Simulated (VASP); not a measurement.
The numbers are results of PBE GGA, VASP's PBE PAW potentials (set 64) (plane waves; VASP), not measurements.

A VASP calculation is set up with these files.

### KPOINTS
```
Regular mesh
0
gamma
  6 6 6
0 0 0
```

**POSCAR**
```
ZnGeP2
1.0
 -2.7274990000   2.7274990000   5.3771040000
  2.7274990000  -2.7274990000   5.3771040000
  2.7274990000   2.7274990000  -5.3771040000
Zn Ge P
2 2 4
Cart
  0.0000000000   2.7274990000   2.6885520000
  0.0000000000   0.0000000000   0.0000000000
  2.7274990000   0.0000000000   2.6885520000
  0.0000000000   0.0000000000   5.3771040000
  1.3637495000  -1.3388747091   4.0328280000
  1.3886242909   1.3637495000   1.3442760000
  1.3637495000   4.0663737091  -1.3442760000
  1.3388747091   1.3637495000   6.7213800000
```

INCAR:
```
# general
SYSTEM   =  ZnGeP2
PREC     =  Accurate
ENCUT    =  300   # plane-wave cut-off (eV)
LREAL    =  .False.   # projection in real space or not
LASPH    =  .True.
NBANDS   =  68

# electronic loop
EDIFF    =  1E-6
NELM     =  100   # most electronic steps
ALGO     =  Normal   # blocked Davidson
LMAXMIX  =  4

# smearing
ISMEAR   =  -1
SIGMA    =  0.05   # width (eV)

# functional
GGA      =  PE   # PBE

# ions
ISIF     =  2   # forces and stress, cell fixed

# output
LWAVE    =  .False.
LCHARG   =  .False.
```

POTCAR, in this order: Zn Ge_d P (PBE.64 set). Program: vasp_std.

Output of the run:

OSZICAR:
```
       N       E                     dE             d eps       ncg     rms          rms(c)
DAV:   1     0.537254653691E+03    0.53725E+03   -0.20965E+04  5292   0.141E+03
DAV:   2     0.604352623262E+02   -0.47682E+03   -0.43464E+03  4088   0.442E+02
DAV:   3    -0.309932412169E+02   -0.91429E+02   -0.89514E+02  4552   0.116E+02
DAV:   4    -0.356085752208E+02   -0.46153E+01   -0.45993E+01  4892   0.299E+01
DAV:   5    -0.356874977411E+02   -0.78923E-01   -0.78902E-01  4784   0.412E+00    0.108E+01
DAV:   6    -0.346217845357E+02    0.10657E+01   -0.15881E+00  5596   0.210E+01    0.751E+00
DAV:   7    -0.345297024471E+02    0.92082E-01   -0.10326E+00  5168   0.517E+00    0.324E+00
DAV:   8    -0.345228248263E+02    0.68776E-02   -0.84723E-02  5000   0.214E+00    0.102E+00
DAV:   9    -0.345234643305E+02   -0.63950E-03   -0.15134E-02  4832   0.590E-01    0.192E-01
DAV:  10    -0.345239168326E+02   -0.45250E-03   -0.22857E-03  5368   0.259E-01    0.107E-01
DAV:  11    -0.345240750037E+02   -0.15817E-03   -0.15529E-04  4752   0.754E-02    0.626E-02
DAV:  12    -0.345242171213E+02   -0.14212E-03   -0.15773E-04  4380   0.540E-02    0.188E-02
DAV:  13    -0.345242203866E+02   -0.32654E-05   -0.13614E-05  4800   0.291E-02    0.548E-03
DAV:  14    -0.345242215653E+02   -0.11787E-05   -0.28188E-06  4140   0.916E-03    0.170E-03
DAV:  15    -0.345242216593E+02   -0.94031E-07   -0.47187E-07  2948   0.421E-03
   1 F= -.34524222E+02 E0= -.34524222E+02  d E =-.178857E-06
```

OUTCAR:
```
------------------------ aborting loop because EDIFF is reached ----------------------------------------
  FORCE on cell =-STRESS in cart. coord.  units (eV):
  Direction    XX          YY          ZZ          XY          YZ          ZX
  --------------------------------------------------------------------------------------
  Total        1.4837065      1.4837065      1.4061092      0.0000000      0.0000000      0.0000000
  in kB       14.8566523     14.8566523     14.0796552      0.0000000      0.0000000      0.0000000
  external PRESSURE =      14.5976532 kB  Pullay stress =       0.0000000 kB
  volume of cell :      160.01
      direct lattice vectors                 reciprocal lattice vectors
    -2.727499000  2.727499000  5.377104000     0.000000000  0.183318124  0.092986857
     2.727499000 -2.727499000  5.377104000     0.183318124  0.000000000  0.092986857
     2.727499000  2.727499000 -5.377104000     0.183318124  0.183318124  0.000000000
  FREE ENERGIE OF THE ION-ELECTRON SYSTEM (eV)
  ---------------------------------------------------
  free  energy   TOTEN  =       -34.5242216593 eV

  energy  without entropy=      -34.5242214805  energy(sigma->0) =      -34.52422157
```
(Selected blocks of OUTCAR.)

At this cut-off the stress carries a Pulay error, which pulls relaxed volumes low.

The structure comes from a computed database's ZnGeP2 entry; how it stands against other phases isn't given here. The cell was not relaxed at this level. The run is one of a series of settings (NBANDS = 68 against the base run), some of them coarse on purpose.
